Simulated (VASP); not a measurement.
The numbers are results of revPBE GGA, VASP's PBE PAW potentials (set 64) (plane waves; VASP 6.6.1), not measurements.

The input files of a VASP run:

**INCAR**
```
LASPH=.TRUE.
LREAL=.FALSE.
ENCUT=520
GGA=RE   ! revPBE
SYSTEM=Sn
ALGO=Normal   ! blocked Davidson
ICHARG=11
ISMEAR=0   ! Gaussian
LCHARG=.FALSE.
PREC=Accurate
EDIFF=1E-7
LWAVE=.FALSE.
SIGMA=0.05   ! width (eV)
NELM=100
LMAXMIX=4   ! l cut-off of mixed one-centre charges
LORBIT=11   ! lm-projected
```

POSCAR:
```
Sn
1
   -3.0017450225     3.0017450225     1.6101594839
    3.0017450225    -3.0017450225     1.6101594839
    3.0017450225     3.0017450225    -1.6101594839
Sn
2
Direct
  0.2500000000   0.7500000000   0.5000000000
  1.0000000000   0.0000000000   1.0000000000
```

### KPOINTS
```
k-points along high-symmetry lines
11
Line-mode
Reciprocal
  0.000000   0.000000   0.000000 ! GAMMA
 -0.000000   0.000000   0.500000 ! X

 -0.000000   0.000000   0.500000 ! X
 -0.500000   0.500000   0.500000 ! M

 -0.500000   0.500000   0.500000 ! M
  0.000000   0.000000   0.000000 ! GAMMA

  0.000000   0.000000   0.000000 ! GAMMA
  0.324380   0.324380  -0.324380 ! Z

 -0.324380   0.675620   0.324380 ! Z_0
 -0.500000   0.500000   0.500000 ! M

 -0.000000   0.000000   0.500000 ! X
  0.250000   0.250000   0.250000 ! P

  0.250000   0.250000   0.250000 ! P
  0.000000   0.500000  -0.000000 ! N

  0.000000   0.500000  -0.000000 ! N
  0.000000   0.000000   0.000000 ! GAMMA
```

POTCAR, in this order: Sn_d (PBE.64 set). Program: vasp_std. Read from the step before: CHGCAR.

What VASP printed:

### OSZICAR
```
       N       E                     dE             d eps       ncg     rms          rms(c)
DAV:   1     0.201223780468E+03    0.20122E+03   -0.15167E+04  3172   0.238E+03
DAV:   2     0.909292206561E+01   -0.19213E+03   -0.18994E+03  3168   0.447E+02
DAV:   3    -0.846808898615E+01   -0.17561E+02   -0.17364E+02  3778   0.139E+02
DAV:   4    -0.895983215087E+01   -0.49174E+00   -0.49110E+00  3598   0.254E+01
DAV:   5    -0.897908886995E+01   -0.19257E-01   -0.19256E-01  4316   0.456E+00
DAV:   6    -0.897950997408E+01   -0.42110E-03   -0.42110E-03  3728   0.571E-01
DAV:   7    -0.897953377542E+01   -0.23801E-04   -0.23802E-04  4430   0.117E-01
DAV:   8    -0.897953481795E+01   -0.10425E-05   -0.10425E-05  3856   0.178E-02
DAV:   9    -0.897953485869E+01   -0.40742E-07   -0.40282E-07  2560   0.302E-03
   1 F= -.89795349E+01 E0= -.89791615E+01  d E =-.746636E-03
```

**OUTCAR**
```
 val. band max:        7.3615414929   @ k =   0.1250   0.1250   0.3750

 cond. band min:       7.4212804878   @ k =   0.1622   0.1622  -0.1622



 k-point     1 :       0.0000    0.0000    0.0000
  band No.  band energies     occupation
      1     -14.3557      2.00000
      2     -14.3076      2.00000
      3     -14.2613      2.00000
      4     -14.2529      2.00000
      5     -14.1272      2.00000
      6     -14.1272      2.00000
      7     -14.1192      2.00000
      8     -14.1192      2.00000
      9     -14.0525      2.00000
     10     -13.9610      2.00000
     11      -3.3836      2.00000
     12       3.3216      2.00000
     13       5.4017      2.00000
     14       5.4017      2.00000
     15      10.2644      0.00000
     16      13.0513      0.00000
     17      13.0517      0.00000
     18      13.9087      0.00000

 k-point     2 :       0.0000    0.0000    0.0500
  band No.  band energies     occupation
      1     -14.3540      2.00000
      2     -14.3078      2.00000
      3     -14.2623      2.00000
      4     -14.2515      2.00000
      5     -14.1279      2.00000
      6     -14.1263      2.00000
      7     -14.1188      2.00000
      8     -14.1186      2.00000
      9     -14.0535      2.00000
     10     -13.9628      2.00000
     11      -3.3626      2.00000
     12       3.1576      2.00000
     13       5.4266      2.00000
     14       5.5273      2.00000
     15      10.3620      0.00000
     16      12.8238      0.00000
     17      12.9199      0.00000
     18      13.9643      0.00000

 k-point     3 :       0.0000    0.0000    0.1000
  band No.  band energies     occupation
      1     -14.3489      2.00000
      2     -14.3084      2.00000
      3     -14.2651      2.00000
      4     -14.2475      2.00000
      5     -14.1301      2.00000
      6     -14.1240      2.00000
      7     -14.1177      2.00000
      8     -14.1168      2.00000
      9     -14.0564      2.00000
     10     -13.9679      2.00000
...
```

The density is held fixed in this step, so its total energy and stress have no physical meaning. Unless said otherwise, spin-orbit coupling is left out, though it shifts the bands of the heavy elements here.

The compound is Sn in the beta structure, a metal in this run: band 14 is filled at GAMMA while band 13 is empty at X. The "val. band max" and "cond. band min" lines only give the levels next to the Fermi level on the sampled k-points, not the edges of a gap. It was relaxed first, which changed the volume by +7 %.
